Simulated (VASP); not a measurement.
Computed with PBEsol GGA, VASP's PBE PAW potentials (set 64) (plane waves; VASP).

A VASP calculation is set up with these files.

### INCAR
```
SYSTEM  =  HgBr2
PREC  =  Accurate; ENCUT  =  400; LREAL  =  .FALSE.
LASPH  =  .TRUE.
EDIFF  =  1E-6; NELM  =  100; ALGO  =  Normal
LMAXMIX  =  6
ISMEAR  =  0; SIGMA  =  0.05
GGA  =  PS
IBRION  =  2; NSW  =  60; ISIF  =  3
EDIFFG  =  -0.02
LWAVE  =  .FALSE.; LCHARG  =  .FALSE.
```

KPOINTS:
```
Automatic mesh
0
Gamma
6 6 2
0 0 0
```

**POSCAR**
```
HgBr2
1.0
  2.2101024937  -3.4382969181   0.0000000000
  2.2101024937   3.4382969181   0.0000000000
  0.0000000000   0.0000000000  12.6797482157
Hg Br
2 4
direct
  0.6423949050   0.3576050950   0.8327707350
  0.3576050950   0.6423949050   0.3327707350
  0.6339380408   0.3660619592   0.4611524900
  0.3660619592   0.6339380408   0.9611524900
  0.9222237168   0.0777762832   0.7060767750
  0.0777762832   0.9222237168   0.2060767750
```

POTCAR, in this order: Hg Br (PBE.64 set). Program: vasp_std.

The resulting files:

File OSZICAR:
```
       N       E                     dE             d eps       ncg     rms          rms(c)
DAV:   1     0.349005039007E+03    0.34901E+03   -0.20507E+04  1612   0.119E+03
DAV:   2     0.124601333560E+02   -0.33654E+03   -0.32964E+03  2003   0.293E+02
DAV:   3    -0.119716518902E+02   -0.24432E+02   -0.24319E+02  1913   0.793E+01
DAV:   4    -0.122577023122E+02   -0.28605E+00   -0.28586E+00  1773   0.928E+00
DAV:   5    -0.122617386676E+02   -0.40364E-02   -0.40354E-02  1934   0.102E+00    0.131E+01
DAV:   6    -0.112145047787E+02    0.10472E+01   -0.21684E+00  1860   0.176E+01    0.105E+01
DAV:   7    -0.111686237212E+02    0.45881E-01   -0.11712E+00  1853   0.620E+00    0.392E+00
DAV:   8    -0.111544332234E+02    0.14190E-01   -0.26698E-01  1777   0.493E+00    0.882E-01
DAV:   9    -0.111515418054E+02    0.28914E-02   -0.24923E-02  1884   0.173E+00    0.273E-01
DAV:  10    -0.111515774672E+02   -0.35662E-04   -0.21899E-03  1885   0.312E-01    0.122E-01
DAV:  11    -0.111516156049E+02   -0.38138E-04   -0.26241E-04  2077   0.119E-01    0.514E-02
DAV:  12    -0.111516311827E+02   -0.15578E-04   -0.59222E-05  1906   0.462E-02    0.165E-02
DAV:  13    -0.111516309725E+02    0.21017E-06   -0.92734E-06  1913   0.243E-02
   1 F= -.11151631E+02 E0= -.11151631E+02  d E =-.111516E+02
```

### OUTCAR
```
------------------------ aborting loop because EDIFF is reached ----------------------------------------
  FORCE on cell =-STRESS in cart. coord.  units (eV):
  Direction    XX          YY          ZZ          XY          YZ          ZX
  --------------------------------------------------------------------------------------
  Total        0.0672333     -0.0253739      0.0337854      0.0000000      0.0000000      0.0000000
  in kB        0.5589826     -0.2109609      0.2808947      0.0000000      0.0000000      0.0000000
  external PRESSURE =       0.2096388 kB  Pullay stress =       0.0000000 kB
  volume of cell :      192.71
      direct lattice vectors                 reciprocal lattice vectors
     2.210102494 -3.438296918  0.000000000     0.226233852 -0.145420832  0.000000000
     2.210102494  3.438296918  0.000000000     0.226233852  0.145420832  0.000000000
     0.000000000  0.000000000 12.679748216     0.000000000  0.000000000  0.078865919
 POSITION                                       TOTAL-FORCE (eV/Angst)
 -----------------------------------------------------------------------------------
      2.21010     -0.97919     10.55932         0.000000     -0.012462      0.008701
      2.21010      0.97919      4.21945         0.000000      0.012462      0.008701
      2.21010     -0.92104      5.84730         0.000000     -0.002734     -0.000679
      2.21010      0.92104     12.18717         0.000000      0.002734     -0.000679
      2.21010     -2.90346      8.95288         0.000000     -0.015463     -0.008022
      2.21010      2.90346      2.61300         0.000000      0.015463     -0.008022
 -----------------------------------------------------------------------------------
    total drift:                                0.000000     -0.000000      0.000715
  FREE ENERGIE OF THE ION-ELECTRON SYSTEM (eV)
  ---------------------------------------------------
  free  energy   TOTEN  =       -11.1516309725 eV

  energy  without entropy=      -11.1516309725  energy(sigma->0) =      -11.15163097

 reached required accuracy - stopping structural energy minimisation
```
(Selected blocks of OUTCAR.)

The compound is HgBr2 in the sg36 structure. It was relaxed first. The start is the result of an earlier pass.
